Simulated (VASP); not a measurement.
Computed with SCAN meta-GGA, VASP's PBE PAW potentials (set 64) (plane waves; VASP).

VASP ran on this input.

### INCAR
```
ALGO = Normal
EDIFF = 1E-7
ENCUT = 520
ISIF = 2
ISMEAR = 0
LASPH = .TRUE.
LCHARG = .FALSE.
LMAXMIX = 4
LMIXTAU = .TRUE.
LREAL = .FALSE.
LWAVE = .FALSE.
METAGGA = SCAN
NELM = 100
PREC = Accurate
SIGMA = 0.05
SYSTEM = BaSnO3
```

**KPOINTS**
```
Automatic mesh
0
gamma
 6 6 6
```

### POSCAR
```
BaSnO3
1
    4.0940213747     0.0000000000     0.0000000000
    0.0000000000     4.0940213747     0.0000000000
    0.0000000000     0.0000000000     4.0940213747
Ba Sn O
1 1 3
Direct
  0.0000000000   0.0000000000   0.0000000000
  0.5000000000   0.5000000000   0.5000000000
  0.5000000000   0.0000000000   0.5000000000
  0.0000000000   0.5000000000   0.5000000000
  0.5000000000   0.5000000000   0.0000000000
```

POTCAR, in this order: Ba_sv Sn_d O (PBE.64 set). Program: vasp_std.

Question: What will the output report for the number of irreducible k-points (NKPTS), largest plane-wave count, number of space-group operations, FFT grid (NGX, NGY, NGZ)?

Answer: 
```yaml
number of irreducible k-points (NKPTS): 20
largest_plane_wave_count: 1865
number_of_space_group_operations: 48
FFT grid (NGX, NGY, NGZ): 30 × 30 × 30
```

The compound is BaSnO3 in the cubic perovskite structure. This cell is one point of a volume scan, at 0.97 of the reference volume.
